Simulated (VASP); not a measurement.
# Bi in VASP: relaxation of the atoms with PBE

Aim: the relaxation of the atoms of Bi with PBE.

Everything below comes from runs of VASP 6.6.1. Logs are shortened: lines on timing, memory, paths and dates and some standing lists are left out, and cuts for length are marked.

### Step 1. The cell of the first run

The cell holds a sheet with vacuum, 2 atoms: a = 4.341 Å, b = 4.374 Å, c = 27.260 Å, α = 90.00°, β = 90.00°, γ = 119.75°.

### Step 2. Relaxation of the atoms, PBE

INCAR

```
SYSTEM = Bi
PREC = Accurate
ENCUT = 520
EDIFF = 1E-6
ISMEAR = 0
SIGMA = 0.02
LREAL = .FALSE.
LASPH = .TRUE.
NELM = 100
ALGO = Normal
ISIF = 2
LWAVE = .FALSE.
LCHARG = .FALSE.
LDIPOL = .TRUE.
IDIPOL = 3
DIPOL = 0.5 0.5 0.367
GGA = PE
IBRION = 2
NSW = 80
EDIFFG = -0.001
KPAR = 4
```

KPOINTS

```
regular mesh
0
G
  9 9 1
  0 0 0
```

POSCAR

```
Bi
1.0
    4.3410600945      0.0000000000      0.0000000000
   -2.1705300472      3.7970630044      0.0000000000
    0.0000000000      0.0000000000     27.2600000000
Bi
2
Direct
    0.3333333333      0.6666666667      0.3984963514
    0.6666666667      0.3333333333      0.3351793639
```

Potentials or basis: VASP PAW PBE potentials, release 64 (Bi_d).

Run with:

```console
$ cat potpaw_PBE.64/Bi_d/POTCAR > POTCAR
$ mpirun -np 4 vasp_std > vasp.out
```

OUTCAR:

```text
SYSTEM = Bi
   PREC = Accurate
   ENCUT = 520
   EDIFF = 1E-6
   ISMEAR = 0
   LREAL = .FALSE.
   LASPH = .TRUE.
   NELM = 100
   ISIF = 2
   GGA = PE
   IBRION = 2
   NSW = 80
   EDIFFG = -0.001

 ion  position               nearest neighbor table
   1  0.333  0.667  0.398-   2 3.05   2 3.05   2 3.06
   2  0.667  0.333  0.335-   1 3.05   1 3.05   1 3.06

  LATTYP: Found a base centered orthorhombic cell.
 ALAT       =     4.3410600945
 B/A-ratio  =     1.7493713156
 C/A-ratio  =     6.2795721337

  Lattice vectors:

 A1 = (   2.1705300472,  -3.7970630044,   0.0000000000)
 A2 = (   2.1705300473,   3.7970630044,   0.0000000000)
 A3 = (   0.0000000000,   0.0000000000,  27.2600000000)

Analysis of symmetry for initial positions (statically):
=====================================================================
 Subroutine PRICEL returns:
 Original cell was already a primitive cell.

 Routine SETGRP: Setting up the symmetry group for a
 base centered orthorhombic supercell.

 Subroutine GETGRP returns: Found  4 space group operations
 (whereof  2 operations were pure point group operations)
 out of a pool of  8 trial point group operations.

The static configuration has the point symmetry C_1h.
 The point group associated with its full space group is C_2h.

Analysis of symmetry for dynamics (positions and initial velocities):
=====================================================================
 Subroutine PRICEL returns:
 Original cell was already a primitive cell.

 Routine SETGRP: Setting up the symmetry group for a
 base centered orthorhombic supercell.

 Subroutine GETGRP returns: Found  4 space group operations
 (whereof  2 operations were pure point group operations)
 out of a pool of  8 trial point group operations.

The dynamic configuration has the point symmetry C_1h.
 The point group associated with its full space group is C_2h.

 Subroutine INISYM returns: Found  4 space group operations
 (whereof  2 operations are pure point group operations),
 and found     1 'primitive' translations

----------------------------------------------------------------------------------------

                                     Primitive cell

  volume of cell :     449.3342

  direct lattice vectors                    reciprocal lattice vectors
     4.341060095  0.000000000  0.000000000     0.230358479  0.131680723  0.000000000
    -2.170530047  3.797063004  0.000000000     0.000000000  0.263361445  0.000000000
     0.000000000  0.000000000 27.260000000     0.000000000  0.000000000  0.036683786

  length of vectors
     4.341060095  4.373658439 27.260000000     0.265339107  0.263361445  0.036683786

  position of ions in fractional coordinates (direct lattice)
     0.333333333  0.666666667  0.398496351
     0.666666667  0.333333333  0.335179364

  ion indices of the primitive-cell ions
   primitive index   ion index
                 1           1
                 2           2

----------------------------------------------------------------------------------------

 KPOINTS: regular mesh

Automatic generation of k-mesh.
 Grid dimensions read from file:
 generate k-points for:    9    9    1

 Generating k-lattice:

  Cartesian coordinates                     Fractional coordinates (reciprocal lattice)
     0.025595387  0.014631191  0.000000000     0.111111111  0.000000000  0.000000000
     0.000000000  0.029262383  0.000000000     0.000000000  0.111111111  0.000000000
     0.000000000  0.000000000  0.036683786     0.000000000  0.000000000  1.000000000

  Length of vectors
     0.029482123  0.029262383  0.036683786

  Shift w.r.t. Gamma in fractional coordinates (k-lattice)
     0.000000000  0.000000000  0.000000000

 Subroutine IBZKPT returns following result:
 ===========================================

 Found     25 irreducible k-points:

 Following reciprocal coordinates:
            Coordinates               Weight
  0.000000  0.000000  0.000000      1.000000
  0.111111 -0.000000  0.000000      4.000000
  0.222222 -0.000000  0.000000      4.000000
  0.333333  0.000000  0.000000      4.000000
  0.444444 -0.000000  0.000000      4.000000
  0.000000  0.111111  0.000000      2.000000
[... 16 lines left out ...]
  0.333333  0.333333  0.000000      2.000000
  0.000000  0.444444  0.000000      2.000000
   k-points           NKPTS =     25   k-points in BZ     NKDIM =     25   number of bands    NBANDS=     19
   number of dos      NEDOS =    301   number of ions     NIONS =      2
   total plane-waves  NPLWV = 241920
   dimension x,y,z NGX =    32 NGY =   36 NGZ =  210
   dimension x,y,z NGXF=    64 NGYF=   72 NGZF=  420
   ions per type =               2
   NGX,Y,Z   is equivalent  to a cutoff of  12.25, 13.68, 12.81 a.u.
   NGXF,Y,Z  is equivalent  to a cutoff of  24.51, 27.37, 25.61 a.u.
 SYSTEM =  Bi
   PREC   = accura    normal or accurate (medium, high low for compatibility)
   ISTART =      0    job   : 0-new  1-cont  2-samecut
   ICHARG =      2    charge: 1-file 2-atom 10-const
   ISPIN  =      1    spin polarized calculation?
   LNONCOLLINEAR =      F non collinear calculations
   LSORBIT =      F    spin-orbit coupling
   LASPH  =      T    aspherical Exc in radial PAW
   ENCUT  =  520.0 eV  38.22 Ry    6.18 a.u.   8.07  8.13 50.69*2*pi/ulx,y,z
   NELM   =    100;   NELMIN=  2; NELMDL= -5     # of ELM steps
   EDIFF  = 0.1E-05   stopping-criterion for ELM
   LREAL  =      F    real-space projection
   EDIFFG = -.1E-02   stopping-criterion for IOM
   NSW    =     80    number of steps for IOM
   IBRION =      2    ionic relax: 0-MD 1-quasi-New 2-CG
   NFREE  =      1    steps in history (QN), initial steepest desc. (CG)
   ISIF   =      2    stress and relaxation
   ISYM   =      2    0-nonsym 1-usesym 2-fastsym
   POTIM  = 0.5000    time-step for ionic-motion
   TEBEG  =    0.0;   TEEND  =   0.0 temperature during run
   PSTRESS=    0.0 pullay stress
   NELECT =      30.0000    total number of electrons
   NUPDOWN=      -1.0000    fix difference up-down
   EMIN   =  10.00;   EMAX   =-10.00  energy-range for DOS
   EFERMI =   0.00;   METHOD = LEGACY
   ISMEAR =     0;   SIGMA  =   0.02  broadening in eV -4-tet -1-fermi 0-gaus
   EFERMI_NEDOS =   21; number of points for ismear=-14 and -15
   IALGO  =     38    algorithm
   IMIX   =      4    mixing-type and parameters
     AMIX     =   0.40;   BMIX     =  1.00
     AMIX_MAG =   1.60;   BMIX_MAG =  1.00
  volume/ion in A,a.u.               =     224.67      1516.13
  Fermi-wavevector in a.u.,A,eV,Ry     =   0.664139  1.255040  6.001260  0.441080
  Thomas-Fermi vector in A             =   1.737734
   LORBIT       =      0    0 simple, 1 ext, 2 COOP (PROOUT), +10 PAW based schemes
   GGA     = PE    functional components
   LHFCALC =     F    Hartree Fock is set to
   AEXX    =    0.0000 exact exchange contribution
   IVDW    =     0    specifies the selected vdW correction
   LEPSILON=     F    determine dielectric tensor
   LRPA    =     F    only Hartree local field effects (RPA)
 conjugate gradient relaxation of ions
 non-spin polarized calculation
 Gauss-broadening in eV      SIGMA  =   0.02
  energy-cutoff  :      520.00
  volume of cell :      449.33
 maximum number of plane-waves:     12123
   NGX = 17   NGY = 17   NGZ =101

 dipolmoment           0.000000      0.000000     -0.000001 electrons x Angstroem

--------------------------------------- Ionic step        1  -------------------------------------------

 number of electron      30.0000001 magnetization

 Free energy of the ion-electron system (eV)
  ---------------------------------------------------
  ext. energy  EPLUGINS =         0.00000000
  ---------------------------------------------------
  free energy    TOTEN  =        -7.54995089 eV

  energy without entropy =       -7.54995089  energy(sigma->0) =       -7.54995089

------------------------ aborting loop because EDIFF is reached ----------------------------------------

  FORCE on cell =-STRESS in cart. coord.  units (eV):
  Direction    XX          YY          ZZ          XY          YZ          ZX
  --------------------------------------------------------------------------------------
  -------------------------------------------------------------------------------------
  Total       -0.1193393     -0.3560464     -0.1179319     -0.0000000      0.0588265      0.0000000
  in kB       -0.4255247     -1.2695440     -0.4205061     -0.0000000      0.2097559      0.0000000
  external PRESSURE =      -0.7051916 kB  Pullay stress =       0.0000000 kB
[... 89 lines left out ...]
  FREE ENERGIE OF THE ION-ELECTRON SYSTEM (eV)
  ---------------------------------------------------
  free  energy   TOTEN  =        -7.5502216158 eV

  energy  without entropy=       -7.5502216158  energy(sigma->0) =       -7.55022162

[... ionic steps 4 to 22 ...]

--------------------------------------- Ionic step       23  -------------------------------------------

 number of electron      29.9999999 magnetization

------------------------ aborting loop because EDIFF is reached ----------------------------------------
[... 67 lines left out ...]
--------------------------------------- Ionic step       25  -------------------------------------------

 number of electron      29.9999999 magnetization

 dipolmoment           0.000000      0.000000      0.000000 electrons x Angstroem

 Free energy of the ion-electron system (eV)
  ---------------------------------------------------
  ext. energy  EPLUGINS =         0.00000000
  ---------------------------------------------------
  free energy    TOTEN  =        -7.55024304 eV

  energy without entropy =       -7.55024304  energy(sigma->0) =       -7.55024304

 E-fermi :  -2.4853     XC(G=0):  -2.0069

 val. band max:       -2.5670190698   @ k =   0.0000   0.0000   0.0000
 cond. band min:      -2.0416857408   @ k =   0.0000   0.0000   0.0000
 fundamental gap:      0.5253333290
 Fermi energy:        -2.4852986046

 k-point     1 :       0.0000    0.0000    0.0000
  band No.  band energies     occupation
      1     -25.1506      2.00000
      2     -25.1486      2.00000
      3     -25.0273      2.00000
      4     -25.0250      2.00000
      5     -25.0000      2.00000
      6     -24.8558      2.00000
[... 505 lines left out ...]
      6     -24.9175      2.00000
[... 11 lines left out ...]
     18       0.6735      0.00000
     19       2.3194      0.00000

 [... further k-points ...]

------------------------ aborting loop because EDIFF is reached ----------------------------------------

 vacuum level on the upper side and lower side of the slab       (xc-potential included)        -0.017        -0.016

  FORCE on cell =-STRESS in cart. coord.  units (eV):
  Direction    XX          YY          ZZ          XY          YZ          ZX
  --------------------------------------------------------------------------------------
  -------------------------------------------------------------------------------------
  Total       -0.1029135     -0.2916260     -0.0343994     -0.0000000      0.0031051      0.0000000
  in kB       -0.3669557     -1.0398422     -0.1226570     -0.0000000      0.0110719      0.0000000
  external PRESSURE =      -0.5098183 kB  Pullay stress =       0.0000000 kB
[... 17 lines left out ...]
  FREE ENERGIE OF THE ION-ELECTRON SYSTEM (eV)
  ---------------------------------------------------
  free  energy   TOTEN  =        -7.5502430359 eV

  energy  without entropy=       -7.5502430359  energy(sigma->0) =       -7.55024304

 reached required accuracy - stopping structural energy minimisation

 vacuum level on the upper side and lower side of the slab         1.609         1.609
```

Run time: 9.3 min. Hardware: 4 MPI ranks of Intel Xeon Platinum 8259CL at 2.50GHz (Skylake/Cascade Lake), shared host; peak memory 0.68 GiB.

What came out:

- Free energy: -7.5502 eV
- Energy gained by relaxing: 0.1 meV/atom
- Ionic steps: 25

Step by step:
```
step  energy change (eV)  largest force (eV/Å)  pressure (GPa)
   1              0.0000                0.0595           -0.07
   2             -0.0002                0.0210           -0.05
   3             -0.0003                0.0130           -0.05
   4             -0.0003                0.0250           -0.04
   5             -0.0003                0.0125           -0.05
   6             -0.0003                0.0134           -0.05
   7             -0.0003                0.0123           -0.05
   8             -0.0003                0.0131           -0.05
   9             -0.0003                0.0029           -0.05
  10             -0.0003                0.0043           -0.05
  11             -0.0003                0.0047           -0.05
  12             -0.0003                0.0059           -0.05
  13             -0.0003                0.0038           -0.05
  14             -0.0003                0.0010           -0.05
  15             -0.0003                0.0051           -0.05
  16             -0.0003                0.0017           -0.05
  17             -0.0003                0.0016           -0.05
  18             -0.0003                0.0015           -0.05
  19             -0.0003                0.0029           -0.05
  20             -0.0003                0.0052           -0.05
  21             -0.0003                0.0026           -0.05
  22             -0.0003                0.0030           -0.05
  23             -0.0003                0.0018           -0.05
  24             -0.0003                0.0026           -0.05
  25             -0.0003                0.0008           -0.05
```

Final structure:
```
CELL_PARAMETERS angstrom
4.34106 0.00000 0.00000
-2.17053 3.79706 0.00000
0.00000 0.00000 27.26000
ATOMIC_POSITIONS crystal
Bi 0.33380 0.66759 0.39837
Bi 0.66620 0.33241 0.33530
```

Levels at points of the mesh, in eV from the Fermi level:
| k point | band 12 | band 13 | band 14 | band 15 | band 16 | band 17 | band 18 | band 19 |
| --- | --- | --- | --- | --- | --- | --- | --- | --- |
| (0.00, 0.00, 0.00) | -8.49 | -0.80 | -0.15 | -0.08 | 0.44 | 2.43 | 2.46 | 3.73 |

Caveat: spin-orbit coupling is left out, which moves the levels of the heavy elements.
